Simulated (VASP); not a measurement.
Calculation: vdW-DF-cx, VASP's PBE PAW potentials (set 64) (plane waves; VASP).

Input for VASP

File POSCAR:
```
TlCl
3.7816990
  1.0000000367   0.0000000000   0.0000000000
  0.0000000000   1.0000000367   0.0000000000
  0.0000000000   0.0000000000   1.0000000367
Tl Cl
1 1
Cartesian
  0.0000000000   0.0000000000   0.0000000000
  0.5000000183   0.5000000183   0.5000000183
```

### KPOINTS
```
Automatic mesh
0
Gamma
8 8 8
0 0 0
```

### INCAR
```
SYSTEM = TlCl
PREC = Accurate
ENCUT = 520
EDIFF = 1E-7
NELM = 100
ALGO = Normal
LREAL = .FALSE.
LASPH = .TRUE.
ISMEAR = -5
GGA = CX
LUSE_VDW = .TRUE.
AGGAC = 0.0
LMAXMIX = 4
LWAVE = .FALSE.
LCHARG = .TRUE.
LORBIT = 11
NEDOS = 601
ISIF = 2
```

POTCAR, in this order: Tl_d Cl (PBE.64 set). Program: vasp_std.

Output of the run:

### OSZICAR
```
       N       E                     dE             d eps       ncg     rms          rms(c)
DAV:   1     0.105484741050E+03    0.10548E+03   -0.10161E+04  1004   0.126E+03
DAV:   2     0.234179841933E+01   -0.10314E+03   -0.10065E+03  1250   0.259E+02
DAV:   3    -0.165169775901E+01   -0.39935E+01   -0.39871E+01  1088   0.466E+01
DAV:   4    -0.167915155180E+01   -0.27454E-01   -0.27453E-01  1226   0.467E+00
DAV:   5    -0.167953344838E+01   -0.38190E-03   -0.38190E-03  1124   0.518E-01    0.325E+00
DAV:   6    -0.137262711258E+01    0.30691E+00   -0.63335E-01  1100   0.493E+00    0.213E+00
DAV:   7    -0.135337229945E+01    0.19255E-01   -0.12397E-01  1016   0.195E+00    0.126E+00
DAV:   8    -0.135340606361E+01   -0.33764E-04   -0.18473E-02  1070   0.111E+00    0.204E-01
DAV:   9    -0.135313500789E+01    0.27106E-03   -0.14484E-03  1162   0.239E-01    0.904E-02
DAV:  10    -0.135332794045E+01   -0.19293E-03   -0.43809E-04  1004   0.134E-01    0.232E-02
DAV:  11    -0.135332698505E+01    0.95540E-06   -0.13455E-05  1172   0.310E-02    0.925E-03
DAV:  12    -0.135332728874E+01   -0.30369E-06   -0.27550E-06  1110   0.132E-02    0.222E-03
DAV:  13    -0.135332748173E+01   -0.19299E-06   -0.68283E-07  1052   0.492E-03    0.143E-03
DAV:  14    -0.135332743272E+01    0.49013E-07   -0.11700E-07   676   0.249E-03
   1 F= -.13533274E+01 E0= -.13533274E+01  d E =0.000000E+00
```

File OUTCAR:
```
------------------------ aborting loop because EDIFF is reached ----------------------------------------
  FORCE on cell =-STRESS in cart. coord.  units (eV):
  Direction    XX          YY          ZZ          XY          YZ          ZX
  --------------------------------------------------------------------------------------
  Total       -0.0181399     -0.0181399     -0.0181399     -0.0000000      0.0000000      0.0000000
  in kB       -0.5373841     -0.5373841     -0.5373841     -0.0000000      0.0000000      0.0000000
  external PRESSURE =      -0.5373841 kB  Pullay stress =       0.0000000 kB
  volume of cell :       54.08
      direct lattice vectors                 reciprocal lattice vectors
     3.781699139  0.000000000  0.000000000     0.264431401  0.000000000  0.000000000
     0.000000000  3.781699139  0.000000000     0.000000000  0.264431401  0.000000000
     0.000000000  0.000000000  3.781699139     0.000000000  0.000000000  0.264431401
  FREE ENERGIE OF THE ION-ELECTRON SYSTEM (eV)
  ---------------------------------------------------
  free  energy   TOTEN  =        -1.3533274327 eV

  energy  without entropy=       -1.3533274327  energy(sigma->0) =       -1.35332743

 total charge

# of ion       s       p       d       tot
------------------------------------------
    1        1.307   0.132   9.667  11.106
    2        1.605   3.483   0.000   5.089
--------------------------------------------------
tot          2.913   3.615   9.667  16.195
```
(Selected blocks of OUTCAR.)

### OUTCAR
```
 val. band max:        3.0786447577   @ k =   0.5000   0.0000   0.0000

 cond. band min:       5.0228213610   @ k =   0.5000   0.0000   0.0000


 Fermi energy:         3.1010610365

 k-point     1 :       0.0000    0.0000    0.0000
  band No.  band energies     occupation
      1     -10.9030      2.00000
      2      -6.9156      2.00000
      3      -6.9156      2.00000
      4      -6.6365      2.00000
      5      -6.6365      2.00000
      6      -6.6365      2.00000
      7      -1.6333      2.00000
      8       1.3746      2.00000
      9       1.3746      2.00000
     10       1.3746      2.00000
     11      10.8085      0.00000
     12      10.8085      0.00000
     13      10.9952      0.00000
     14      10.9952      0.00000

 k-point     2 :       0.1250    0.0000    0.0000
  band No.  band energies     occupation
      1     -10.8626      2.00000
      2      -6.9131      2.00000
      3      -6.8865      2.00000
      4      -6.6507      2.00000
      5      -6.6507      2.00000
      6      -6.6352      2.00000
      7      -1.8045      2.00000
      8       1.4404      2.00000
      9       1.4404      2.00000
     10       1.5236      2.00000
     11       9.3452      0.00000
     12      10.7847      0.00000
     13      10.7847      0.00000
     14      10.8996      0.00000

 k-point     3 :       0.2500    0.0000    0.0000
  band No.  band energies     occupation
      1     -10.7616      2.00000
      2      -6.9069      2.00000
      3      -6.8185      2.00000
      4      -6.6846      2.00000
      5      -6.6846      2.00000
      6      -6.6321      2.00000
      7      -2.1862      2.00000
      8       1.6052      2.00000
      9       1.6052      2.00000
     10       1.9481      2.00000
     11       7.5046      0.00000
     12      10.2814      0.00000
     13      10.2814      0.00000
     14      11.1569      0.00000

 k-point     4 :       0.3750    0.0000    0.0000
  band No.  band energies     occupation
...
```

Unless said otherwise, spin-orbit coupling is left out, though it shifts the bands of the heavy elements here.

The compound is TlCl in the CsCl type structure. It was relaxed first.
